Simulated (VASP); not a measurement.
Computed with PBEsol GGA, VASP's PBE PAW potentials (set 64) (plane waves; VASP).

A VASP calculation is set up with these files.

**INCAR**
```
! general
SYSTEM   =  DyRh
PREC     =  Accurate
ENCUT    =  400
LREAL    =  F
LASPH    =  T
ICHARG   =  11

! electronic loop
EDIFF    =  1E-7
NELM     =  100
ALGO     =  Normal
LMAXMIX  =  6

! smearing
ISMEAR   =  0
SIGMA    =  0.05

! functional
GGA      =  PS

! output
LWAVE    =  F
LCHARG   =  F
LORBIT   =  11
```

**KPOINTS**
```
k-points along high-symmetry lines
15
Line-mode
Reciprocal
  0.000000   0.000000   0.000000 ! GAMMA
  0.000000   0.500000   0.000000 ! X

  0.000000   0.500000   0.000000 ! X
  0.500000   0.500000   0.000000 ! M

  0.500000   0.500000   0.000000 ! M
  0.000000   0.000000   0.000000 ! GAMMA

  0.000000   0.000000   0.000000 ! GAMMA
  0.500000   0.500000   0.500000 ! R

  0.500000   0.500000   0.500000 ! R
  0.000000   0.500000   0.000000 ! X

  0.500000   0.500000   0.500000 ! R
  0.500000   0.500000   0.000000 ! M
```

### POSCAR
```
DyRh
3.36530
  0.9999998838   0.0000000000   0.0000000000
  0.0000000000   0.9999998838   0.0000000000
  0.0000000000   0.0000000000   0.9999998838
Dy Rh
1 1
Direct
  0.0000000000   0.0000000000   0.0000000000
  0.5000000000   0.5000000000   0.5000000000
```

POTCAR, in this order: Dy_3 Rh_pv (PBE.64 set). Program: vasp_std. Read from the step before: CHGCAR.

The resulting files:

File OSZICAR:
```
       N       E                     dE             d eps       ncg     rms          rms(c)
DAV:   1     0.145038756351E+03    0.14504E+03   -0.12433E+04  3096   0.127E+03
DAV:   2    -0.106989559617E+02   -0.15574E+03   -0.15373E+03  3272   0.396E+02
DAV:   3    -0.146889579934E+02   -0.39900E+01   -0.39101E+01  3728   0.550E+01
DAV:   4    -0.147458574002E+02   -0.56899E-01   -0.56881E-01  3360   0.816E+00
DAV:   5    -0.147476451538E+02   -0.17878E-02   -0.17877E-02  3856   0.130E+00
DAV:   6    -0.147477255074E+02   -0.80354E-04   -0.80353E-04  3640   0.250E-01
DAV:   7    -0.147477290287E+02   -0.35213E-05   -0.35210E-05  4000   0.424E-02
DAV:   8    -0.147477291768E+02   -0.14805E-06   -0.14801E-06  3008   0.716E-03
DAV:   9    -0.147477291799E+02   -0.31432E-08   -0.41108E-08  2568   0.114E-03
   1 F= -.14747729E+02 E0= -.14747290E+02  d E =-.879202E-03
```

OUTCAR:
```
 val. band max:        6.6263602154   @ k =   0.2500   0.5000   0.0000

 cond. band min:       6.6396751437   @ k =   0.3571   0.5000   0.3571



 k-point     1 :       0.0000    0.0000    0.0000
  band No.  band energies     occupation
      1     -39.0995      2.00000
      2     -39.0995      2.00000
      3     -39.0995      2.00000
      4     -15.5604      2.00000
      5     -15.5604      2.00000
      6     -15.5604      2.00000
      7       0.5491      2.00000
      8       2.6673      2.00000
      9       2.6673      2.00000
     10       5.0924      2.00000
     11       5.0924      2.00000
     12       5.0924      2.00000
     13       9.2031      0.00000
     14       9.2031      0.00000
     15      13.5810      0.00000
     16      13.5810      0.00000

 k-point     2 :       0.0000    0.0357    0.0000
  band No.  band energies     occupation
      1     -39.0995      2.00000
      2     -39.0992      2.00000
      3     -39.0992      2.00000
      4     -15.5696      2.00000
      5     -15.5600      2.00000
      6     -15.5600      2.00000
      7       0.5770      2.00000
      8       2.6776      2.00000
      9       2.6866      2.00000
     10       5.0905      2.00000
     11       5.0905      2.00000
     12       5.0968      2.00000
     13       9.1799      0.00000
     14       9.2129      0.00000
     15      13.3954      0.00000
     16      13.3955      0.00000

 k-point     3 :       0.0000    0.0714    0.0000
  band No.  band energies     occupation
      1     -39.1007      2.00000
      2     -39.0989      2.00000
      3     -39.0989      2.00000
      4     -15.5967      2.00000
      5     -15.5586      2.00000
      6     -15.5586      2.00000
      7       0.6599      2.00000
      8       2.7082      2.00000
      9       2.7431      2.00000
     10       5.0846      2.00000
     11       5.0846      2.00000
     12       5.1098      2.00000
     13       9.1112      0.00000
     14       9.2403      0.00000
...
```

The 4f electrons are frozen in the core of the lanthanide potential, so 4f levels and their magnetism are missing. DyRh comes out as a metal here: the band edges printed in OUTCAR are only the sampled levels nearest the Fermi level, and the small spacing between them is no real gap. The density is held fixed in this step, so its total energy and stress have no physical meaning.

The structure comes from a measured DyRh entry (Pm-3m) of the Crystallography Open Database, whose conditions weren't checked. It was relaxed first.
